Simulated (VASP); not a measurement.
Method: PBEsol GGA, VASP's PBE PAW potentials (set 64) (plane waves; VASP).

A VASP calculation is set up with these files.

### KPOINTS
```
kpoints
0
gamma
6 6 6
```

### POSCAR
```
ZnAl2O4
1
    0.0000000000     4.0488894494     4.0488894494
    4.0488894494     0.0000000000     4.0488894494
    4.0488894494     4.0488894494     0.0000000000
Al Zn O
4 2 8
Direct
  0.6250000000   0.1250000000   0.6250000000
  0.1250000000   0.6250000000   0.6250000000
  0.6250000000   0.6250000000   0.1250000000
  0.6250000000   0.6250000000   0.6250000000
  0.0000000000   0.0000000000   0.0000000000
  0.2500000000   0.2500000000   0.2500000000
  0.3890188220   0.8329435339   0.3890188220
  0.4170564661   0.8609811780   0.8609811780
  0.3890188220   0.3890188220   0.8329435339
  0.8609811780   0.4170564661   0.8609811780
  0.3890188220   0.3890188220   0.3890188220
  0.8609811780   0.8609811780   0.8609811780
  0.8329435339   0.3890188220   0.3890188220
  0.8609811780   0.8609811780   0.4170564661
```

INCAR:
```
SYSTEM = ZnAl2O4
PREC = Accurate
ENCUT = 520
EDIFF = 1E-7
NELM = 100
ALGO = Normal
LREAL = Auto
LASPH = .TRUE.
ISMEAR = 0
SIGMA = 0.01
GGA = PS
LMAXMIX = 4
LWAVE = .FALSE.
LCHARG = .FALSE.
LOPTICS = .TRUE.
NBANDS = 150
NEDOS = 1001
CSHIFT = 0.1
```

POTCAR, in this order: Al Zn O (PBE.64 set). Program: vasp_std.

The resulting files:

OSZICAR:
```
       N       E                     dE             d eps       ncg     rms          rms(c)
DAV:   1     0.669037790807E+03    0.66904E+03   -0.31219E+04  5360   0.649E+02
DAV:   2    -0.234686003366E+02   -0.69251E+03   -0.60138E+03  5064   0.204E+02
DAV:   3    -0.108101444333E+03   -0.84633E+02   -0.80838E+02  5586   0.693E+01
DAV:   4    -0.110382768483E+03   -0.22813E+01   -0.22735E+01  5496   0.111E+01
DAV:   5    -0.110406436528E+03   -0.23668E-01   -0.23661E-01  6032   0.107E+00    0.218E+01
DAV:   6    -0.991173204076E+02    0.11289E+02   -0.35343E+00  6880   0.222E+01    0.110E+01
DAV:   7    -0.990749950566E+02    0.42325E-01   -0.29997E+00  5536   0.422E+00    0.679E+00
DAV:   8    -0.989670676489E+02    0.10793E+00   -0.16860E-01  6144   0.271E+00    0.118E+00
DAV:   9    -0.989543305058E+02    0.12737E-01   -0.45448E-02  5864   0.680E-01    0.368E-01
DAV:  10    -0.989542824741E+02    0.48032E-04   -0.95125E-03  5568   0.455E-01    0.203E-01
DAV:  11    -0.989543445269E+02   -0.62053E-04   -0.12685E-03  6296   0.215E-01    0.623E-02
DAV:  12    -0.989544024903E+02   -0.57963E-04   -0.20439E-04  5840   0.135E-01    0.446E-02
DAV:  13    -0.989543946540E+02    0.78363E-05   -0.36113E-05  5600   0.544E-02    0.677E-03
DAV:  14    -0.989543955898E+02   -0.93580E-06   -0.83166E-06  6352   0.151E-02    0.407E-03
DAV:  15    -0.989543956921E+02   -0.10225E-06   -0.33866E-06  5400   0.724E-03    0.102E-03
DAV:  16    -0.989543956299E+02    0.62189E-07   -0.64849E-08  4160   0.628E-04
   1 F= -.98954396E+02 E0= -.98954396E+02  d E =-.314375E-15
 imaginary and real dielectric function
```

**OUTCAR**
```
------------------------ aborting loop because EDIFF is reached ----------------------------------------
  FORCE on cell =-STRESS in cart. coord.  units (eV):
  Direction    XX          YY          ZZ          XY          YZ          ZX
  --------------------------------------------------------------------------------------
  Total       -0.0061524     -0.0061524     -0.0061524      0.0000000     -0.0000000     -0.0000000
  in kB       -0.0742532     -0.0742532     -0.0742532      0.0000000     -0.0000000     -0.0000000
  external PRESSURE =      -0.0742532 kB  Pullay stress =       0.0000000 kB
  volume of cell :      132.75
      direct lattice vectors                 reciprocal lattice vectors
     0.000000000  4.048889449  4.048889449    -0.123490652  0.123490652  0.123490652
     4.048889449  0.000000000  4.048889449     0.123490652 -0.123490652  0.123490652
     4.048889449  4.048889449  0.000000000     0.123490652  0.123490652 -0.123490652
 POSITION                                       TOTAL-FORCE (eV/Angst)
 -----------------------------------------------------------------------------------
      3.03667      5.06111      3.03667        -0.000000     -0.000000     -0.000000
      5.06111      3.03667      3.03667        -0.000000     -0.000000     -0.000000
      3.03667      3.03667      5.06111        -0.000000     -0.000000     -0.000000
      5.06111      5.06111      5.06111        -0.000000     -0.000000     -0.000000
      0.00000      0.00000      0.00000        -0.000000     -0.000000     -0.000000
      2.02444      2.02444      2.02444        -0.000000     -0.000000     -0.000000
      4.94759      3.15019      4.94759        -0.007139      0.007139     -0.007139
      6.97204      5.17463      5.17463        -0.007139      0.007139      0.007139
      4.94759      4.94759      3.15019        -0.007139     -0.007139      0.007139
      5.17463      6.97204      5.17463         0.007139     -0.007139      0.007139
      3.15019      3.15019      3.15019         0.007139      0.007139      0.007139
      6.97204      6.97204      6.97204        -0.007139     -0.007139     -0.007139
      3.15019      4.94759      4.94759         0.007139     -0.007139     -0.007139
      5.17463      5.17463      6.97204         0.007139      0.007139     -0.007139
 -----------------------------------------------------------------------------------
    total drift:                               -0.000000     -0.000000      0.000000
  FREE ENERGIE OF THE ION-ELECTRON SYSTEM (eV)
  ---------------------------------------------------
  free  energy   TOTEN  =       -98.9543956299 eV

  energy  without entropy=      -98.9543956299  energy(sigma->0) =      -98.95439563

 plasma frequency squared (from intraband transitions) (eV^2)
  --------------------------------------------------------------------------------------
       0.000       0.000       0.000
      -0.000       0.000      -0.000
       0.000      -0.000       0.000

 plasma frequency squared (from interband transitions, int dw w eps(2)(w)) (eV^2)
  --------------------------------------------------------------------------------------
     529.605       0.000       0.000      -0.000       0.000      -0.000
       0.000       0.000     529.605       0.000       0.000       0.000
       0.000       0.000       0.000      -0.000     529.605       0.000
```
(Selected blocks of OUTCAR.)

### OUTCAR
```
 val. band max:        4.1716799322   @ k =   0.0000   0.0000   0.0000

 cond. band min:       8.1384464628   @ k =   0.0000   0.0000   0.0000


 Fermi energy:         4.2229064555

 k-point     1 :       0.0000    0.0000    0.0000
  band No.  band energies     occupation
      1     -14.8435      2.00000
      2     -13.3361      2.00000
      3     -12.7455      2.00000
      4     -12.7455      2.00000
      5     -12.7455      2.00000
      6     -12.3786      2.00000
      7     -12.3786      2.00000
      8     -12.3786      2.00000
      9      -2.5777      2.00000
     10      -2.0054      2.00000
     11      -2.0054      2.00000
     12      -2.0054      2.00000
     13      -1.8364      2.00000
     14      -1.5891      2.00000
     15      -1.5891      2.00000
     16      -0.2138      2.00000
     17      -0.2138      2.00000
     18      -0.2138      2.00000
     19      -0.2105      2.00000
     20      -0.2105      2.00000
     21      -0.2105      2.00000
     22       0.2506      2.00000
     23       0.2506      2.00000
     24       1.0211      2.00000
     25       1.0211      2.00000
     26       1.8106      2.00000
     27       1.8106      2.00000
     28       1.8106      2.00000
     29       2.1766      2.00000
     30       2.1766      2.00000
     31       2.1766      2.00000
     32       2.8402      2.00000
     33       2.8402      2.00000
     34       3.1608      2.00000
     35       3.1608      2.00000
     36       3.1608      2.00000
     37       3.6639      2.00000
     38       3.6639      2.00000
     39       3.6639      2.00000
     40       4.1717      2.00000
     41       4.1717      2.00000
     42       4.1717      2.00000
     43       8.1384      0.00000
     44      11.3653      0.00000
     45      11.8710      0.00000
     46      11.8710      0.00000
     47      11.8710      0.00000
     48      12.4931      0.00000
     49      12.4931      0.00000
     50      12.4931      0.00000
     51      12.7467      0.00000
...
```

The compound is ZnAl2O4 in the spinel structure. It was relaxed first.
